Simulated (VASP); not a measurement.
Zn3Cd:

```
CELL_PARAMETERS angstrom
3.44709 1.99018 3.23750
-3.44709 1.99018 3.23750
0.00000 -3.98036 3.23750
ATOMIC_POSITIONS crystal
Zn 0.79700 0.25200 0.79700
Zn 0.79700 0.79700 0.25200
Zn 0.25200 0.79700 0.79700
Zn 0.20300 0.74800 0.20300
Zn 0.74800 0.20300 0.20300
Zn 0.20300 0.20300 0.74800
Cd 0.26900 0.26900 0.26900
Cd 0.73100 0.73100 0.73100
```

The cell was built by a generator and needn't be a form met in nature.

```yaml
Program: VASP 6.6.1
Task: relaxation of cell and atoms
Functional: PBE
Potentials_or_basis: VASP PAW PBE potentials, release 64 (Zn, Cd)
Cutoff: 600 eV
k_mesh: 3 × 3 × 3
Occupations: gaussian, width 0.1 eV
Spin: no spin polarisation
```

At the start: pressure 32.1 GPa; volume 16.66 Å³/atom.

How do energy, volume and symmetry change on relaxing?

Over 18 steps the energy falls by 825.5 meV/atom and the volume is 19.42 Å³/atom (+16.6 %); space group R-3m (No. 166, to 0.05 Å).

The path:
| step | energy change (eV) | largest force (eV/Å) | pressure (GPa) | volume (Å³) |
| --- | --- | --- | --- | --- |
| 1 | 0.0000 | 5.6362 | 32.05 | 133.26 |
| 2 | -5.2228 | 0.2193 | -5.34 | 208.34 |
| 3 | -5.7378 | 0.6494 | -1.36 | 178.59 |
| 4 | -5.7424 | 0.5838 | -1.84 | 180.82 |
| 5 | -5.7415 | 0.6138 | -1.62 | 179.77 |
| 6 | -5.9061 | 0.5643 | -1.15 | 174.78 |
| 7 | -6.1787 | 0.3096 | 1.33 | 160.34 |
| 8 | -6.3228 | 0.1568 | -0.02 | 162.43 |
| 9 | -6.3845 | 0.5691 | -1.72 | 166.34 |
| 10 | -6.4087 | 0.4280 | -1.26 | 164.86 |
| 11 | -6.4902 | 0.4254 | -1.28 | 162.87 |
| 12 | -6.4961 | 0.4213 | -1.24 | 162.22 |
| 13 | -6.5516 | 0.2722 | -0.52 | 158.89 |
| 14 | -6.5795 | 0.1568 | 0.57 | 154.81 |
| 15 | -6.5930 | 0.1102 | 0.11 | 155.81 |
| 16 | -6.5958 | 0.0980 | -0.22 | 156.55 |
| 17 | -6.6005 | 0.0736 | -0.11 | 156.10 |
| 18 | -6.6039 | 0.0398 | 0.10 | 155.34 |

Final structure:
```yaml
crystal:
  lattice:
    - [3.46733, 2.00186, 3.72986]
    - [-3.46733, 2.00186, 3.72986]
    - [0.00000, -4.00373, 3.72986]
  atoms:
    - { symbol: Zn, position: [0.75330, 0.23664, 0.75330] }
    - { symbol: Zn, position: [0.75330, 0.75330, 0.23664] }
    - { symbol: Zn, position: [0.23664, 0.75330, 0.75330] }
    - { symbol: Zn, position: [0.24670, 0.76336, 0.24670] }
    - { symbol: Zn, position: [0.76336, 0.24670, 0.24670] }
    - { symbol: Zn, position: [0.24670, 0.24670, 0.76336] }
    - { symbol: Cd, position: [0.25890, 0.25890, 0.25890] }
    - { symbol: Cd, position: [0.74110, 0.74110, 0.74110] }
```

Caveat: the k mesh is coarse (spacing up to 0.41 Å⁻¹), so the values aren't converged; the volume moved by over 15 % at a fixed basis, so the end points are rough.

The PBE cell relaxation behind this (8 atoms in its input) took 16 min of wall time on one MPI rank of Intel Xeon Platinum 8488C (Sapphire Rapids). Launch command: `mpirun -np 1 vasp_std > vasp.out`. The host was shared, so the time is rough.
